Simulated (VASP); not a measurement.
# LuBi in VASP: further runs, part 2 of 2

VASP 6.6.1.

## Step 5: Single point, PBEsol (30.41 Å³/atom)

This run uses another cell than the first one, of 30.41 Å³/atom.

Contents of INCAR:

```
SYSTEM = LuBi
PREC = Accurate
ENCUT = 520
EDIFF = 1E-6
ISMEAR = 0
SIGMA = 0.05
LREAL = .False.
LASPH = .True.
NELM = 100
ALGO = Fast
ISIF = 2
LWAVE = .False.
LCHARG = .False.
GGA = PS
NBANDS = 48
```

Contents of KPOINTS:

```
regular mesh
0
Gamma
  8 8 6
  0 0 0
```

Contents of POSCAR:

```
LuBi
1.0
    4.3576692521      0.0000000000      0.0000000000
   -2.1788346260      3.7738522736      0.0000000000
    0.0000000000      0.0000000000      7.3967364515
Lu Bi
2 2
Direct
    0.3333333333      0.6666666667      0.2500000000
    0.6666666667      0.3333333333      0.7500000000
    0.0000000000      0.0000000000      0.0000000000
    0.0000000000      0.0000000000      0.5000000000
```

Potentials or basis: VASP PAW PBE potentials, release 64 (Lu, Bi_d).

Command:

```
$ cat potpaw_PBE.64/Lu/POTCAR potpaw_PBE.64/Bi_d/POTCAR > POTCAR
$ mpirun -np 1 vasp_std > vasp.out
```

OUTCAR:

```text
SYSTEM = LuBi
   PREC = Accurate
   ENCUT = 520
   EDIFF = 1E-6
   ISMEAR = 0
   LREAL = .False.
   LASPH = .True.
   NELM = 100
   ISIF = 2
   GGA = PS

 ion  position               nearest neighbor table
   1  0.333  0.667  0.250-   3 3.12   4 3.12   3 3.12   4 3.12   3 3.12   4 3.12
   2  0.667  0.333  0.750-   3 3.12   4 3.12   3 3.12   4 3.12   3 3.12   4 3.12
   3  0.000  0.000  0.000-   1 3.12   2 3.12   1 3.12   2 3.12   2 3.12   1 3.12   4 3.70   4 3.70

   4  0.000  0.000  0.500-   1 3.12   2 3.12   1 3.12   2 3.12   2 3.12   1 3.12   3 3.70   3 3.70

  LATTYP: Found a hexagonal cell.
[... 1428 lines left out ...]
  -------------------------------------------------------------------------------------
  Total       -1.6544166     -1.6544166     -1.6017880     -0.0000000      0.0000000      0.0000000
  in kB      -21.7909494    -21.7909494    -21.0977588     -0.0000000      0.0000000      0.0000000
  external PRESSURE =     -21.5598859 kB  Pullay stress =       0.0000000 kB

 VOLUME and BASIS-vectors are now :
 -----------------------------------------------------------------------------
  energy-cutoff  :      520.00
  volume of cell :      121.64
      direct lattice vectors                 reciprocal lattice vectors
     4.357669252  0.000000000  0.000000000     0.229480473  0.132490613  0.000000000
    -2.178834626  3.773852274  0.000000000     0.000000000  0.264981225  0.000000000
     0.000000000  0.000000000  7.396736451     0.000000000  0.000000000  0.135194759

 POSITION                                       TOTAL-FORCE (eV/Angst)
 -----------------------------------------------------------------------------------
     -0.00000      2.51590      1.84918         0.000000     -0.000000      0.000000
      2.17883      1.25795      5.54755        -0.000000      0.000000      0.000000
      0.00000      0.00000      0.00000         0.000000     -0.000000      0.000000
      0.00000      0.00000      3.69837         0.000000     -0.000000      0.000000
 -----------------------------------------------------------------------------------
    total drift:                                0.000000     -0.000000      0.000000

  FREE ENERGIE OF THE ION-ELECTRON SYSTEM (eV)
  ---------------------------------------------------
  free  energy   TOTEN  =       -20.7924885624 eV

  energy  without entropy=      -20.7893656970  energy(sigma->0) =      -20.79092713
```

OSZICAR:

```text
N       E                     dE             d eps       ncg     rms          rms(c)
DAV:   1     0.742203275277E+03    0.74220E+03   -0.33547E+04  5840   0.500E+03
DAV:   2     0.102458987084E+03   -0.63974E+03   -0.61501E+03  4368   0.826E+02
DAV:   3    -0.887325414045E+01   -0.11133E+03   -0.10902E+03  4152   0.229E+02
[... 34 lines left out ...]
RMM:  38    -0.207924896493E+02   -0.32842E-05   -0.14682E-05  3976   0.131E-02    0.801E-03
RMM:  39    -0.207924896113E+02    0.38039E-07   -0.10049E-05  3469   0.103E-02    0.848E-03
RMM:  40    -0.207924869303E+02    0.26809E-05   -0.22828E-05  5202   0.201E-02    0.681E-03
RMM:  41    -0.207924879992E+02   -0.10689E-05   -0.11426E-05  3625   0.922E-03    0.115E-02
RMM:  42    -0.207924885624E+02   -0.56321E-06   -0.68093E-06  3408   0.744E-03
   1 F= -.20792489E+02 E0= -.20790927E+02  d E =-.312287E-02
```

stdout:

```text
POSCAR found type information on POSCAR LuBi
 POSCAR found :  2 types and       4 ions
 scaLAPACK will be used
 -----------------------------------------------------------------------------
|                                                                             |
|                                                                             |
|     You enforced a specific xc type in the INCAR file but a different       |
|     I HOPE YOU KNOW WHAT YOU ARE DOING!                                     |
|                                                                             |
 -----------------------------------------------------------------------------

 LDA part: xc-table for (Slater+PW92), standard interpolation
 POSCAR, INCAR and KPOINTS ok, starting setup
 FFT: planning ... GRIDC
 FFT: planning ... GRID_SOFT
 FFT: planning ... GRID
 WAVECAR not read
 entering main loop
WARNING in EDDRMM: call to ZHEGV failed, returncode =   8  4     31
WARNING in EDDRMM: call to ZHEGV failed, returncode =   6  3     25
WARNING in EDDRMM: call to ZHEGV failed, returncode =   8  4     41
WARNING in EDDRMM: call to ZHEGV failed, returncode =   8  4     39
WARNING in EDDRMM: call to ZHEGV failed, returncode =   6  3     40
WARNING in EDDRMM: call to ZHEGV failed, returncode =   8  4     40
```

Wall time 4.9 min (1 thread of Intel Xeon 6975P-C (Granite Rapids), shared host); peak memory 0.38 GiB.

Results:

| Quantity | Value |
| --- | --- |
| Free energy | -20.7925 eV |
| Pressure | -2.2 GPa |
| Band gap on the k mesh | zero (bands 40 and 41 overlap by 0.53 eV) |

Caveat: the PAW data sets were made with another functional, which shifts forces and pressure a little; spin-orbit coupling is left out, which moves the levels of the heavy elements.

## Step 6: Single point, PBEsol (atom 1 (Lu) moved 0.08 Å along z)

Contents of INCAR:

```
SYSTEM = LuBi
PREC     = Accurate       ! precision mode
ENCUT    = 520            ! plane-wave cutoff, eV
EDIFF    = 1E-7           ! SCF threshold, eV
ISMEAR   = 0              ! smearing method
SIGMA    = 0.05           ! smearing width, eV
LREAL    = .False.        ! projectors in reciprocal space
LASPH    = .True.         ! aspherical terms in the spheres
NELM     = 80             ! most SCF steps
ALGO     = Fast           ! electronic algorithm
ISIF     = 2              ! what is computed and relaxed
LWAVE    = .False.        ! write WAVECAR
LCHARG   = .False.        ! write CHGCAR
GGA      = PS             ! functional
NBANDS   = 48             ! bands
```

KPOINTS is that of step 5.

Contents of POSCAR:

```
LuBi
1.0
    4.3070300954      0.0000000000      0.0000000000
   -2.1535150477      3.7299974775      0.0000000000
    0.0000000000      0.0000000000      7.2804717501
Lu Bi
2 2
Direct
    0.3333333333      0.6666666667      0.2609882989
    0.6666666667      0.3333333333      0.7500000000
    0.0000000000      0.0000000000      0.0000000000
    0.0000000000      0.0000000000      0.5000000000
```

Potentials or basis: VASP PAW PBE potentials, release 64 (Lu, Bi_d).

Command:

```
$ cat potpaw_PBE.64/Lu/POTCAR potpaw_PBE.64/Bi_d/POTCAR > POTCAR
$ mpirun -np 1 vasp_std > vasp.out
```

Run time: 7.8 min. Hardware: 1 thread of Intel Xeon 6975P-C (Granite Rapids), shared host; peak memory 0.41 GiB.

The run converged. Its results:

| Quantity | Value |
| --- | --- |
| Free energy | -20.8011 eV |
| Pressure | 0.1 GPa |
| Largest force | 0.472 eV/Å |
| Band gap on the k mesh | zero (bands 40 and 41 overlap by 0.50 eV) |

Forces in eV/Å, atoms in the order of the input:
```
Lu   0.000  0.000 -0.472
Lu   0.000  0.000  0.169
Bi   0.000  0.000  0.141
Bi   0.000  0.000  0.162
```

Stress tensor (GPa, compression positive):
```
0.14 0.00 0.00
0.00 0.14 0.00
0.00 0.00 0.04
```

Levels at points of the mesh, in eV from the Fermi level:
```tsv
k point	band 38	band 39	band 40	band 41	band 42	band 43
(0.00, 0.00, 0.00)	-0.41	-0.41	0.50	1.03	1.04	1.04
(0.50, 0.00, 0.00)	-2.10	-1.34	-0.85	0.34	0.93	1.79
(0.00, 0.00, 0.50)	-1.46	-1.22	-1.22	1.40	1.57	2.00
(0.50, 0.00, 0.50)	-2.44	-1.86	-1.63	0.26	0.47	2.57
```

Caveat: the cell differs from its parent crystal (atom 1 (Lu) moved 0.08 Å along z); the PAW data sets were made with another functional, which shifts forces and pressure a little; spin-orbit coupling is left out, which moves the levels of the heavy elements.

## Step 7: Overview

| cell | further INCAR settings | gap on the mesh (eV) | pressure (GPa) |
| --- | --- | --- | --- |
| a = 4.264, b = 4.264, c = 7.131 Å, angles 90.0, 90.0, 120.0°, 4 atoms, atomic positions A | ALGO = Fast; EDIFF = 1e-07; NBANDS = 48 | none | 2.5 |
| a = 4.278, b = 4.278, c = 7.232 Å, angles 90.0, 90.0, 120.0°, 4 atoms, atomic positions A | ALGO = Fast; EDIFF = 1e-06; NBANDS = 48 | none | 1.4 |
| a = 4.336, b = 4.336, c = 7.329 Å, angles 90.0, 90.0, 120.0°, 4 atoms, atomic positions A | ALGO = Fast; EDIFF = 1e-06; NBANDS = 48 | none | -1.3 |
| a = 4.358, b = 4.358, c = 7.397 Å, angles 90.0, 90.0, 120.0°, 4 atoms, atomic positions A | ALGO = Fast; EDIFF = 1e-06; NBANDS = 48 | none | -2.2 |
| a = 4.307, b = 4.307, c = 7.280 Å, angles 90.0, 90.0, 120.0°, 4 atoms, atomic positions B | ALGO = Fast; EDIFF = 1e-07; NBANDS = 48 | none | 0.1 |

Alike in all rows: task single point; level PBEsol; potentials or basis VASP PAW PBE potentials, release 64 (Lu, Bi_d); no spin polarisation; k mesh 8 × 8 × 6; cutoff (eV) 520; smearing gaussian 0.05 eV.

Caveats: the PAW data sets were made with another functional, which shifts forces and pressure a little; spin-orbit coupling is left out, which moves the levels of the heavy elements.

Absolute energies hang on the potentials; compare differences alone.
